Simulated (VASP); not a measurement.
Computed with PBE GGA, VASP's PBE PAW potentials (set 64) (plane waves; VASP).

A VASP calculation is set up with these files.

File POSCAR:
```
Te
4.5343180
  0.5000000722  -0.8660254592   0.0000000000
  0.5000000722   0.8660254592   0.0000000000
  0.0000000000   0.0000000000   1.3136701653
Te
3
Direct
  1.0000000000   0.2663042007   0.6666670000
  0.7336957993   0.7336957993  -0.0167881055
  0.2663042007   1.0000000000   0.3333330000
```

**INCAR**
```
# general
SYSTEM  = Te
PREC    = Accurate
ENCUT   = 480   # plane-wave cut-off (eV)
LREAL   = .FALSE.
LASPH   = .TRUE.   # aspherical one-centre terms

# electronic loop
EDIFF   = 1E-7
NELM    = 100   # most electronic steps
ALGO    = Normal   # blocked Davidson
LMAXMIX = 4

# smearing
ISMEAR  = 0
SIGMA   = 0.05   # width (eV)

# functional
GGA     = PE   # PBE

# ions
ISIF    = 2   # forces and stress, cell fixed

# output
LWAVE   = .FALSE.
LCHARG  = .FALSE.
```

File KPOINTS:
```
Regular mesh
0
Gamma
  6 6 4
0 0 0
```

POTCAR, in this order: Te (PBE.64 set). Program: vasp_std.

The resulting files:

File OSZICAR:
```
       N       E                     dE             d eps       ncg     rms          rms(c)
DAV:   1     0.762477973151E+02    0.76248E+02   -0.62629E+03  1976   0.103E+03
DAV:   2    -0.400168694855E+01   -0.80249E+02   -0.77196E+02  2614   0.152E+02
DAV:   3    -0.932112381790E+01   -0.53194E+01   -0.52816E+01  2386   0.447E+01
DAV:   4    -0.942422242422E+01   -0.10310E+00   -0.10298E+00  2511   0.747E+00
DAV:   5    -0.942587786953E+01   -0.16554E-02   -0.16554E-02  2407   0.893E-01    0.115E+01
DAV:   6    -0.940492667975E+01    0.20951E-01   -0.28266E-02  2146   0.117E+00    0.727E+00
DAV:   7    -0.940245516646E+01    0.24715E-02   -0.48746E-02  2081   0.152E+00    0.311E-01
DAV:   8    -0.940199125644E+01    0.46391E-03   -0.56087E-03  2051   0.488E-01    0.286E-01
DAV:   9    -0.940183263156E+01    0.15862E-03   -0.56349E-04  2356   0.156E-01    0.111E-01
DAV:  10    -0.940187412887E+01   -0.41497E-04   -0.11911E-04  2036   0.722E-02    0.132E-02
DAV:  11    -0.940187633915E+01   -0.22103E-05   -0.69359E-06  2191   0.179E-02    0.637E-03
DAV:  12    -0.940187684459E+01   -0.50544E-06   -0.10697E-06  2036   0.721E-03    0.427E-03
DAV:  13    -0.940187700886E+01   -0.16428E-06   -0.29536E-07  2063   0.364E-03    0.674E-04
DAV:  14    -0.940187702420E+01   -0.15336E-07   -0.31686E-08  1393   0.126E-03
   1 F= -.94018770E+01 E0= -.94018335E+01  d E =-.869920E-04
```

OUTCAR:
```
------------------------ aborting loop because EDIFF is reached ----------------------------------------
  FORCE on cell =-STRESS in cart. coord.  units (eV):
  Direction    XX          YY          ZZ          XY          YZ          ZX
  --------------------------------------------------------------------------------------
  Total        0.0910092      0.0562835      0.0542875      0.2673027     -0.0269827     -0.6368688
  in kB        1.3748106      0.8502346      0.8200817      4.0379502     -0.4076086     -9.6207195
  external PRESSURE =       1.0150423 kB  Pullay stress =       0.0000000 kB
  volume of cell :      106.06
      direct lattice vectors                 reciprocal lattice vectors
     2.267159327 -3.926834828  0.000000000     0.220540301 -0.127329012  0.000000000
     2.267159327  3.926834828  0.000000000     0.220540301  0.127329012  0.000000000
     0.000000000  0.000000000  5.956598277     0.000000000  0.000000000  0.167881055
 POSITION                                       TOTAL-FORCE (eV/Angst)
 -----------------------------------------------------------------------------------
      0.60375      1.04573      3.97107         0.099216      0.068735     -0.282833
      3.32681      0.00000      5.85660        -0.064772     -0.076507      0.500123
      0.60375     -1.04573      1.98553        -0.034445      0.007771     -0.217291
 -----------------------------------------------------------------------------------
    total drift:                                0.000007      0.000004      0.000047
  FREE ENERGIE OF THE ION-ELECTRON SYSTEM (eV)
  ---------------------------------------------------
  free  energy   TOTEN  =        -9.4018770242 eV

  energy  without entropy=       -9.4017900322  energy(sigma->0) =       -9.40183353
```
(Selected blocks of OUTCAR.)

The compound is Te in the trig structure. This cell was strained or had an atom moved on purpose.
